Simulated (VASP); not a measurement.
Level of theory: RPBE GGA, VASP's PBE PAW potentials (set 64) (plane waves; VASP 6.6.1).

A VASP calculation is set up with these files.

**INCAR**
```
ALGO = Normal
EDIFF = 1E-7
ENCUT = 520
GGA = RP
ISIF = 2
ISMEAR = -5
LASPH = T
LCHARG = T
LMAXMIX = 4
LORBIT = 11
LREAL = F
LWAVE = F
NEDOS = 601
NELM = 100
PREC = Accurate
SYSTEM = GaP
```

POSCAR:
```
GaP
1
    0.0000000000     2.7766892109     2.7766892109
    2.7766892109     0.0000000000     2.7766892109
    2.7766892109     2.7766892109     0.0000000000
Ga P
1 1
Direct
  0.0000000000   0.0000000000   0.0000000000
  0.2500000000   0.2500000000   0.2500000000
```

### KPOINTS
```
Automatic mesh
0
Gamma
9 9 9
0 0 0
```

POTCAR, in this order: Ga_d P (PBE.64 set). Program: vasp_std.

The resulting files:

### OSZICAR
```
       N       E                     dE             d eps       ncg     rms          rms(c)
DAV:   1     0.791037410207E+02    0.79104E+02   -0.93972E+03   934   0.196E+03
DAV:   2    -0.268003768474E+01   -0.81784E+02   -0.78857E+02   990   0.321E+02
DAV:   3    -0.857340460042E+01   -0.58934E+01   -0.58653E+01  1130   0.735E+01
DAV:   4    -0.868268932321E+01   -0.10928E+00   -0.10922E+00  1104   0.110E+01
DAV:   5    -0.868558320729E+01   -0.28939E-02   -0.28937E-02  1192   0.148E+00    0.461E+00
DAV:   6    -0.847100134733E+01    0.21458E+00   -0.44194E-01  1380   0.117E+01    0.307E+00
DAV:   7    -0.845656855299E+01    0.14433E-01   -0.11162E-01  1151   0.241E+00    0.119E+00
DAV:   8    -0.846050206902E+01   -0.39335E-02   -0.16452E-02  1030   0.184E+00    0.159E-01
DAV:   9    -0.846154656745E+01   -0.10445E-02   -0.21887E-03  1108   0.711E-01    0.127E-01
DAV:  10    -0.846171495479E+01   -0.16839E-03   -0.19500E-04  1093   0.148E-01    0.711E-02
DAV:  11    -0.846193669577E+01   -0.22174E-03   -0.49676E-04   995   0.186E-01    0.140E-02
DAV:  12    -0.846193564774E+01    0.10480E-05   -0.10624E-05  1148   0.484E-02    0.357E-03
DAV:  13    -0.846193725772E+01   -0.16100E-05   -0.49388E-06  1026   0.213E-02    0.377E-03
DAV:  14    -0.846193725451E+01    0.32087E-08   -0.35917E-07  1095   0.609E-03
   1 F= -.84619373E+01 E0= -.84619373E+01  d E =0.000000E+00
```

**OUTCAR**
```
------------------------ aborting loop because EDIFF is reached ----------------------------------------
  FORCE on cell =-STRESS in cart. coord.  units (eV):
  Direction    XX          YY          ZZ          XY          YZ          ZX
  --------------------------------------------------------------------------------------
  Total        0.0032553      0.0032553      0.0032553      0.0000000      0.0000000      0.0000000
  in kB        0.1218104      0.1218104      0.1218104      0.0000000      0.0000000      0.0000000
  external PRESSURE =       0.1218104 kB  Pullay stress =       0.0000000 kB
  volume of cell :       42.82
      direct lattice vectors                 reciprocal lattice vectors
     0.000000000  2.776689211  2.776689211    -0.180070567  0.180070567  0.180070567
     2.776689211  0.000000000  2.776689211     0.180070567 -0.180070567  0.180070567
     2.776689211  2.776689211  0.000000000     0.180070567  0.180070567 -0.180070567
  FREE ENERGIE OF THE ION-ELECTRON SYSTEM (eV)
  ---------------------------------------------------
  free  energy   TOTEN  =        -8.4619372545 eV

  energy  without entropy=       -8.4619372545  energy(sigma->0) =       -8.46193725

 total charge

# of ion       s       p       d       tot
------------------------------------------
    1        0.856   0.794  10.002  11.651
    2        1.025   1.501   0.000   2.525
--------------------------------------------------
tot          1.880   2.295  10.002  14.177
```
(Selected blocks of OUTCAR.)

**OUTCAR**
```
 val. band max:        4.1897762170   @ k =   0.0000   0.0000   0.0000

 cond. band min:       5.6882813198   @ k =   0.0000   0.0000   0.0000


 Fermi energy:         4.2220458258

 k-point     1 :       0.0000    0.0000    0.0000
  band No.  band energies     occupation
      1     -10.2686      2.00000
      2     -10.2686      2.00000
      3     -10.2686      2.00000
      4     -10.1851      2.00000
      5     -10.1851      2.00000
      6      -7.8632      2.00000
      7       4.1898      2.00000
      8       4.1898      2.00000
      9       4.1898      2.00000
     10       5.6883      0.00000
     11       8.1197      0.00000
     12       8.1197      0.00000
     13       8.1197      0.00000

 k-point     2 :       0.1111    0.0000    0.0000
  band No.  band energies     occupation
      1     -10.2769      2.00000
      2     -10.2655      2.00000
      3     -10.2655      2.00000
      4     -10.1851      2.00000
      5     -10.1851      2.00000
      6      -7.7149      2.00000
      7       2.8323      2.00000
      8       4.0208      2.00000
      9       4.0208      2.00000
     10       6.3789      0.00000
     11       8.3842      0.00000
     12       8.3842      0.00000
     13       8.4832      0.00000

 k-point     3 :       0.2222    0.0000    0.0000
  band No.  band energies     occupation
      1     -10.2968      2.00000
      2     -10.2583      2.00000
      3     -10.2583      2.00000
      4     -10.1844      2.00000
      5     -10.1844      2.00000
      6      -7.2896      2.00000
      7       0.9269      2.00000
      8       3.6706      2.00000
      9       3.6706      2.00000
     10       6.3213      0.00000
     11       8.8536      0.00000
     12       8.8536      0.00000
     13       9.9290      0.00000

 k-point     4 :       0.3333    0.0000    0.0000
  band No.  band energies     occupation
      1     -10.3180      2.00000
      2     -10.2517      2.00000
      3     -10.2517      2.00000
...
```

The compound is GaP in the zinc blende structure. It was relaxed first, which changed the volume by +6 %.
